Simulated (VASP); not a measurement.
VASP 6.6.1 run: BeSnP$_{2}$

INCAR

```
GGA = PE
LWAVE = .FALSE.
LREAL = .FALSE.
ISMEAR = 0
EDIFF = 1E-7
ENCUT = 520
NELM = 57
LASPH = .TRUE.
PREC = Accurate
LCHARG = .FALSE.
NBANDS = 21
NSW = 0
ISIF = 2
IBRION = -1
SIGMA = 5
```

KPOINTS

```
KPOINTS created by Atomic Simulation Environment
0
Gamma
8 8 8
0 0 0
```

POSCAR

```
Be Sn P
 1.0000000000000000
     1.8229103849023853    1.0524578014152892    6.4386776407027240
    -1.8229103849023853    1.0524578014152892    6.4386776407027240
     0.0000000000000000   -2.1049156028805784    6.4386776406945510
 Be  Sn  P
   1   1   2
Cartesian
  1.8229103849023853  1.0524578014149497  6.5698080556801415
 -0.0000000000000000 -0.0000000000245145  9.4703999926134657
  0.0000000000000000 -0.0000000000181534  7.0129405925618684
  0.0000000000000001 -0.0000000000444932 17.1885866135222471
```

The recommended PBE PAW datasets give the neutral cell 26 valence electrons.

Command

```
mpirun -np 1 vasp_std
```

OSZICAR

```
N       E                     dE             d eps       ncg     rms          rms(c)
DAV:   1     0.182094829564E+03    0.18209E+03   -0.12236E+04  2823   0.144E+03
DAV:   2    -0.461566291572E+01   -0.18671E+03   -0.17776E+03  2817   0.388E+02
DAV:   3    -0.265353685603E+02   -0.21920E+02   -0.20947E+02  3410   0.109E+02
DAV:   4    -0.274373925076E+02   -0.90202E+00   -0.88044E+00  3374   0.215E+01
DAV:   5    -0.274658839159E+02   -0.28491E-01   -0.28252E-01  3582   0.383E+00    0.682E+00
DAV:   6    -0.270686259056E+02    0.39726E+00   -0.10464E+00  4090   0.692E+00    0.421E+00
DAV:   7    -0.270159476367E+02    0.52678E-01   -0.22794E-01  3160   0.225E+00    0.164E+00
DAV:   8    -0.270121884986E+02    0.37591E-02   -0.31447E-02  3451   0.943E-01    0.415E-01
DAV:   9    -0.270118487589E+02    0.33974E-03   -0.32998E-03  3256   0.351E-01    0.155E-01
DAV:  10    -0.270117532430E+02    0.95516E-04   -0.64755E-04  3347   0.118E-01    0.444E-02
...
DAV:  15    -0.270117810035E+02   -0.11652E-05   -0.11485E-05  1810   0.927E-04    0.264E-04
DAV:  16    -0.270117817745E+02   -0.77096E-06   -0.76126E-06  1695   0.561E-04    0.700E-05
DAV:  17    -0.270117823599E+02   -0.58543E-06   -0.58760E-06  1660   0.275E-04    0.375E-05
DAV:  18    -0.270117827751E+02   -0.41520E-06   -0.41838E-06  1620   0.181E-04    0.197E-05
DAV:  19    -0.270117830964E+02   -0.32127E-06   -0.32107E-06  1605   0.119E-04    0.136E-05
DAV:  20    -0.270117833166E+02   -0.22017E-06   -0.22076E-06  1575   0.893E-05    0.137E-05
DAV:  21    -0.270117834489E+02   -0.13233E-06   -0.13259E-06  1555   0.584E-05    0.159E-05
DAV:  22    -0.270117835625E+02   -0.11362E-06   -0.11265E-06  1500   0.532E-05    0.323E-05
DAV:  23    -0.270117836382E+02   -0.75660E-07   -0.76385E-07  1470   0.433E-05
   1 F= -.27011784E+02 E0= -.17168038E+02  d E =-.196875E+02
```

Standard output (part)

```
POSCAR found type information on POSCAR BeSnP
 POSCAR found :  3 types and       4 ions
 LDA part: xc-table for (Slater+PW92), standard interpolation
 POSCAR, INCAR and KPOINTS ok, starting setup
 WAVECAR not read
 entering main loop
|     Your highest band is occupied at some k-points! Unless you are          |
|     performing a calculation for an insulator or semiconductor, without     |
|     unoccupied bands, you have included TOO FEW BANDS!! Please increase     |
|     the parameter NBANDS in file INCAR to ensure that the highest band      |
|     is unoccupied at all k-points. It is always recommended to include      |
|     a few unoccupied bands to accelerate the convergence of                 |
|     molecular-dynamics runs (even for insulators or semiconductors),        |
|     since the presence of unoccupied bands improves wavefunction            |
|     prediction and helps to suppress 'band-crossings'.                      |
```

It converged. Results: gap between bands v and c on the k mesh 0.40 eV; least direct gap on the k mesh 1.05 eV; pressure 22.9 GPa; largest force 2.85 eV/Å. Band v is the last that the valence electrons fill when counted band by band, and c is the next.

Problem. What is wrong with this input?

Solution. Smearing far too wide. On sound settings PBE gives a gap of 0.04 eV on its mesh and a pressure of 8.1 GPa for the intended cell. This run's energy (σ→0) differs from it by 373 meV an atom.

Time and hardware: the VASP run behind this (4 atoms in its input) took 4.9 min on one MPI rank of Intel Xeon Platinum 8488C. The host was shared with other jobs.
